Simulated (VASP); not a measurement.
# Rb3ScCl6 (Fm-3m) in VASP: single point with r2SCAN

Aim: the single point of Rb3ScCl6 with r2SCAN.

Program: VASP 6.6.1. These are calculated values, not measurements. Logs are shortened: lines on timing, memory, paths and dates and some standing lists are left out, and cuts for length are marked.

## Step 1: The cell of the first run

It takes space group Fm-3m (No. 225, cubic). Conventional cell: a = 11.155 Å, b = 11.155 Å, c = 11.155 Å, α = 90.00°, β = 90.00°, γ = 90.00°. Within 5.2 Å of Rb (site symmetry -43m) lie 12 Cl at 3.95 Å and 4 Rb at 4.83 Å and 4 Sc at 4.83 Å. Within 3.8 Å of Rb (site symmetry m-3m) lie 6 Cl at 2.92 Å. Cl (site symmetry 4mm) has 1 Sc at 2.65 Å and 1 Rb at 2.92 Å within 3.5 Å. Within 3.5 Å of Sc (site symmetry m-3m) lie 6 Cl at 2.65 Å.

## Step 2: Single point, r2SCAN

The input, POSCAR:

```
Rb3ScCl6
1.0
    0.0000000000      5.5774770000      5.5774770000
    5.5774770000      0.0000000000      5.5774770000
    5.5774770000      5.5774770000      0.0000000000
Rb Cl Sc
3 6 1
Direct
    0.2500000000      0.2500000000      0.2500000000
    0.7500000000      0.7500000000      0.7500000000
    0.5000000000      0.5000000000      0.5000000000
    0.2380000000      0.7620000000      0.7620000000
    0.7620000000      0.2380000000      0.7620000000
    0.7620000000      0.2380000000      0.2380000000
    0.2380000000      0.7620000000      0.2380000000
    0.7620000000      0.7620000000      0.2380000000
    0.2380000000      0.2380000000      0.7620000000
    0.0000000000      0.0000000000      0.0000000000
```

The input, INCAR.step1:

```
SYSTEM = Rb3ScCl6
  PREC = Accurate
  ENCUT = 520
  ISMEAR = 0
  SIGMA = 0.0241
  LREAL = .False.
  LASPH = .True.
  NELM = 80
  NBANDS = 51
  GGA = PE
  ALGO = Normal
  EDIFF = 1E-4
  LWAVE = .True.
  LCHARG = .False.
```

The input, INCAR.step2:

```
SYSTEM = Rb3ScCl6
  PREC = Accurate
  ENCUT = 520
  EDIFF = 1E-7
  ISMEAR = 0
  SIGMA = 0.0241
  LREAL = .False.
  LASPH = .True.
  NELM = 80
  ALGO = Normal
  ISIF = 2
  LWAVE = .False.
  LCHARG = .False.
  METAGGA = R2SCAN
  LMIXTAU = .True.
  NBANDS = 51
  ISTART = 1
```

The input, KPOINTS:

```
Automatic mesh
0
Gamma
  4 4 4
  0 0 0
```

Potentials or basis: VASP PAW PBE potentials, release 64 (Rb_sv, Cl, Sc_sv).

The run is started by

```bash
> cat potpaw_PBE.64/Rb_sv/POTCAR potpaw_PBE.64/Cl/POTCAR potpaw_PBE.64/Sc_sv/POTCAR > POTCAR
> cp INCAR.step1 INCAR
> mpirun -np 1 vasp_std > vasp.out
> cp INCAR.step2 INCAR
> mpirun -np 1 vasp_std > vasp.out
```

OUTCAR:

```text
SYSTEM = Rb3ScCl6
   PREC = Accurate
   ENCUT = 520
   EDIFF = 1E-7
   ISMEAR = 0
   LREAL = .False.
   LASPH = .True.
   NELM = 80
   ISIF = 2
   METAGGA = R2SCAN
   ISTART = 1

 ion  position               nearest neighbor table
   1  0.250  0.250  0.250-   5 3.95   6 3.95   8 3.95   4 3.95   7 3.95   8 3.95   4 3.95   5 3.95
                             9 3.95   6 3.95   7 3.95   9 3.95   3 4.83   3 4.83   3 4.83   3 4.83
   2  0.750  0.750  0.750-   4 3.95   5 3.95   8 3.95   6 3.95   7 3.95   8 3.95   5 3.95   6 3.95
                             9 3.95   4 3.95   7 3.95   9 3.95   3 4.83   3 4.83   3 4.83   3 4.83
   3  0.500  0.500  0.500-   4 2.92   5 2.92   6 2.92   7 2.92   8 2.92   9 2.92   1 4.83   1 4.83
                             1 4.83   2 4.83   2 4.83   2 4.83   2 4.83   1 4.83
   4  0.238  0.762  0.762-  10 2.65   3 2.92   2 3.95   2 3.95   1 3.95   1 3.95
   5  0.762  0.238  0.762-  10 2.65   3 2.92   2 3.95   2 3.95   1 3.95   1 3.95
   6  0.762  0.238  0.238-  10 2.65   3 2.92   1 3.95   2 3.95   2 3.95   1 3.95
   7  0.238  0.762  0.238-  10 2.65   3 2.92   1 3.95   2 3.95   2 3.95   1 3.95
   8  0.762  0.762  0.238-  10 2.65   3 2.92   2 3.95   2 3.95   1 3.95   1 3.95
   9  0.238  0.238  0.762-  10 2.65   3 2.92   1 3.95   2 3.95   2 3.95   1 3.95
  10  0.000  0.000  0.000-   4 2.65   5 2.65   6 2.65   7 2.65   8 2.65   9 2.65

  LATTYP: Found a face centered cubic cell.
 ALAT       =    11.1549540000

  Lattice vectors:

 A1 = (   0.0000000000,   5.5774770000,   5.5774770000)
 A2 = (   5.5774770000,   0.0000000000,   5.5774770000)
 A3 = (   5.5774770000,   5.5774770000,   0.0000000000)

Analysis of symmetry for initial positions (statically):
=====================================================================
 Subroutine PRICEL returns:
 Original cell was already a primitive cell.

 Routine SETGRP: Setting up the symmetry group for a
 face centered cubic supercell.

 Subroutine GETGRP returns: Found 48 space group operations
 (whereof 48 operations were pure point group operations)
 out of a pool of 48 trial point group operations.

The static configuration has the point symmetry O_h .

Analysis of symmetry for dynamics (positions and initial velocities):
=====================================================================
 Subroutine PRICEL returns:
 Original cell was already a primitive cell.

 Routine SETGRP: Setting up the symmetry group for a
 face centered cubic supercell.

 Subroutine GETGRP returns: Found 48 space group operations
 (whereof 48 operations were pure point group operations)
 out of a pool of 48 trial point group operations.

The dynamic configuration has the point symmetry O_h .

 Subroutine INISYM returns: Found 48 space group operations
 (whereof 48 operations are pure point group operations),
 and found     1 'primitive' translations

----------------------------------------------------------------------------------------

                                     Primitive cell

  volume of cell :     347.0111

  direct lattice vectors                    reciprocal lattice vectors
     0.000000000  5.577477000  5.577477000    -0.089646268  0.089646268  0.089646268
     5.577477000  0.000000000  5.577477000     0.089646268 -0.089646268  0.089646268
     5.577477000  5.577477000  0.000000000     0.089646268  0.089646268 -0.089646268

  length of vectors
     7.887743617  7.887743617  7.887743617     0.155271892  0.155271892  0.155271892

  position of ions in fractional coordinates (direct lattice)
     0.250000000  0.250000000  0.250000000
     0.750000000  0.750000000  0.750000000
     0.500000000  0.500000000  0.500000000
     0.238000000  0.762000000  0.762000000
     0.762000000  0.238000000  0.762000000
     0.762000000  0.238000000  0.238000000
     0.238000000  0.762000000  0.238000000
     0.762000000  0.762000000  0.238000000
     0.238000000  0.238000000  0.762000000
     0.000000000  0.000000000  0.000000000

  ion indices of the primitive-cell ions
   primitive index   ion index
                 1           1
                 2           2
                 3           3
                 4           4
                 5           5
                 6           6
                 7           7
                 8           8
                 9           9
                10          10

----------------------------------------------------------------------------------------

 KPOINTS: Automatic mesh

Automatic generation of k-mesh.
 Grid dimensions read from file:
 generate k-points for:    4    4    4

 Generating k-lattice:

  Cartesian coordinates                     Fractional coordinates (reciprocal lattice)
    -0.022411567  0.022411567  0.022411567     0.250000000  0.000000000  0.000000000
     0.022411567 -0.022411567  0.022411567     0.000000000  0.250000000  0.000000000
     0.022411567  0.022411567 -0.022411567     0.000000000  0.000000000  0.250000000

  Length of vectors
     0.038817973  0.038817973  0.038817973

  Shift w.r.t. Gamma in fractional coordinates (k-lattice)
     0.000000000  0.000000000  0.000000000

 Subroutine IBZKPT returns following result:
 ===========================================

 Found      8 irreducible k-points:

 Following reciprocal coordinates:
            Coordinates               Weight
  0.000000  0.000000  0.000000      1.000000
  0.250000  0.000000  0.000000      8.000000
  0.500000  0.000000  0.000000      4.000000
  0.250000  0.250000  0.000000      6.000000
  0.500000  0.250000  0.000000     24.000000
 -0.250000  0.250000  0.000000     12.000000
  0.500000  0.500000  0.000000      3.000000
 -0.250000  0.500000  0.250000      6.000000
   k-points           NKPTS =      8   k-points in BZ     NKDIM =      8   number of bands    NBANDS=     51
   number of dos      NEDOS =    301   number of ions     NIONS =     10
   total plane-waves  NPLWV = 216000
   dimension x,y,z NGX =    60 NGY =   60 NGZ =   60
   dimension x,y,z NGXF=   120 NGYF=  120 NGZF=  120
   ions per type =               3   6   1
   NGX,Y,Z   is equivalent  to a cutoff of  12.65, 12.65, 12.65 a.u.
   NGXF,Y,Z  is equivalent  to a cutoff of  25.29, 25.29, 25.29 a.u.
 SYSTEM =  Rb3ScCl6
   PREC   = accura    normal or accurate (medium, high low for compatibility)
   ISTART =      1    job   : 0-new  1-cont  2-samecut
   ICHARG =      0    charge: 1-file 2-atom 10-const
   ISPIN  =      1    spin polarized calculation?
   LNONCOLLINEAR =      F non collinear calculations
   LSORBIT =      F    spin-orbit coupling
   LASPH  =      T    aspherical Exc in radial PAW
   ENCUT  =  520.0 eV  38.22 Ry    6.18 a.u.  14.67 14.67 14.67*2*pi/ulx,y,z
   NELM   =     80;   NELMIN=  2; NELMDL=  0     # of ELM steps
   EDIFF  = 0.1E-06   stopping-criterion for ELM
   LREAL  =      F    real-space projection
   EDIFFG = 0.1E-05   stopping-criterion for IOM
   NSW    =      0    number of steps for IOM
   IBRION =     -1    ionic relax: 0-MD 1-quasi-New 2-CG
   NFREE  =      0    steps in history (QN), initial steepest desc. (CG)
   ISIF   =      2    stress and relaxation
   ISYM   =      2    0-nonsym 1-usesym 2-fastsym
   POTIM  = 0.5000    time-step for ionic-motion
   TEBEG  =    0.0;   TEEND  =   0.0 temperature during run
   PSTRESS=    0.0 pullay stress
   NELECT =      80.0000    total number of electrons
   NUPDOWN=      -1.0000    fix difference up-down
   EMIN   =  10.00;   EMAX   =-10.00  energy-range for DOS
   EFERMI =   0.00;   METHOD = LEGACY
   ISMEAR =     0;   SIGMA  =   0.02  broadening in eV -4-tet -1-fermi 0-gaus
   EFERMI_NEDOS =   21; number of points for ismear=-14 and -15
   IALGO  =     38    algorithm
   IMIX   =      4    mixing-type and parameters
     AMIX     =   0.40;   BMIX     =  1.00
     AMIX_MAG =   1.60;   BMIX_MAG =  1.00
  volume/ion in A,a.u.               =      34.70       234.17
  Fermi-wavevector in a.u.,A,eV,Ry     =   1.003823  1.896950 13.710049  1.007660
  Thomas-Fermi vector in A             =   2.136399
   LORBIT       =      0    0 simple, 1 ext, 2 COOP (PROOUT), +10 PAW based schemes
   METAGGA = R2SCAN    functional components
   LHFCALC =     F    Hartree Fock is set to
   AEXX    =    0.0000 exact exchange contribution
   IVDW    =     0    specifies the selected vdW correction
   LEPSILON=     F    determine dielectric tensor
   LRPA    =     F    only Hartree local field effects (RPA)
 non-spin polarized calculation
 Gauss-broadening in eV      SIGMA  =   0.02
  energy-cutoff  :      520.00
  volume of cell :      347.01
 maximum number of plane-waves:      9384
 NGX is ok and might be reduce to    60
   NGX = 29   NGY = 29   NGZ = 29

 number of electron      79.9999998 magnetization

 Free energy of the ion-electron system (eV)
  ---------------------------------------------------
  ext. energy  EPLUGINS =         0.00000000
  ---------------------------------------------------
  free energy    TOTEN  =      -111.71400484 eV

  energy without entropy =     -111.71400484  energy(sigma->0) =     -111.71400484

 E-fermi :  -1.7040     XC(G=0):  -7.7264

 val. band max:       -1.9636287160   @ k =   0.0000   0.0000   0.0000
 cond. band min:       1.9158065137   @ k =   0.0000   0.0000   0.0000
 fundamental gap:      3.8794352297
 Fermi energy:        -1.7040483897

 k-point     1 :       0.0000    0.0000    0.0000
  band No.  band energies     occupation
      1     -52.9379      2.00000
      2     -30.4882      2.00000
      3     -30.4882      2.00000
      4     -30.4881      2.00000
      5     -27.4977      2.00000
      6     -27.4968      2.00000
[... 43 lines left out ...]
     50       6.1025      0.00000
     51       6.1025      0.00000
[... 376 lines left out ...]
     50       6.8552      0.00000
     51       6.8552      0.00000

------------------------ aborting loop because EDIFF is reached ----------------------------------------

  FORCE on cell =-STRESS in cart. coord.  units (eV):
  Direction    XX          YY          ZZ          XY          YZ          ZX
  --------------------------------------------------------------------------------------
  -------------------------------------------------------------------------------------
  Total       -4.0769766     -4.0769766     -4.0769766     -0.0000000      0.0000000      0.0000000
  in kB      -18.8237197    -18.8237197    -18.8237197     -0.0000000      0.0000000      0.0000000
  external PRESSURE =     -18.8237197 kB  Pullay stress =       0.0000000 kB

 VOLUME and BASIS-vectors are now :
 -----------------------------------------------------------------------------
  energy-cutoff  :      520.00
  volume of cell :      347.01
      direct lattice vectors                 reciprocal lattice vectors
     0.000000000  5.577477000  5.577477000    -0.089646268  0.089646268  0.089646268
     5.577477000  0.000000000  5.577477000     0.089646268 -0.089646268  0.089646268
     5.577477000  5.577477000  0.000000000     0.089646268  0.089646268 -0.089646268

 POSITION                                       TOTAL-FORCE (eV/Angst)
 -----------------------------------------------------------------------------------
      2.78874      2.78874      2.78874        -0.000000      0.000000     -0.000000
      8.36622      8.36622      8.36622        -0.000000      0.000000     -0.000000
      5.57748      5.57748      5.57748        -0.000000      0.000000     -0.000000
      8.50007      5.57748      5.57748         1.585222      0.000000     -0.000000
      5.57748      8.50007      5.57748        -0.000000      1.585222     -0.000000
      2.65488      5.57748      5.57748        -1.585222      0.000000     -0.000000
      5.57748      2.65488      5.57748        -0.000000     -1.585222     -0.000000
      5.57748      5.57748      8.50007        -0.000000      0.000000      1.585222
      5.57748      5.57748      2.65488        -0.000000      0.000000     -1.585222
      0.00000      0.00000      0.00000        -0.000000      0.000000     -0.000000
 -----------------------------------------------------------------------------------
    total drift:                                0.000000      0.000000     -0.000000

  FREE ENERGIE OF THE ION-ELECTRON SYSTEM (eV)
  ---------------------------------------------------
  free  energy   TOTEN  =      -111.7140048369 eV

  energy  without entropy=     -111.7140048369  energy(sigma->0) =     -111.71400484
```

It took 7.8 min on 1 thread of AMD EPYC 9R45 (Zen 5), shared host; peak memory 0.58 GiB.

Results:

```
Free energy            : -111.7140 eV
Pressure               : -1.9 GPa
Largest force          : 1.585 eV/Å
Band gap on the k mesh : 3.88 eV
```

Forces on the atoms (eV/Å):
```
Rb   0.000  0.000  0.000
Rb   0.000  0.000  0.000
Rb   0.000  0.000  0.000
Cl   1.585  0.000  0.000
Cl   0.000  1.585  0.000
Cl  -1.585  0.000  0.000
Cl   0.000 -1.585  0.000
Cl   0.000  0.000  1.585
Cl   0.000  0.000 -1.585
Sc   0.000  0.000  0.000
```

Caveat: the PAW data sets were made with another functional, which shifts forces and pressure a little.
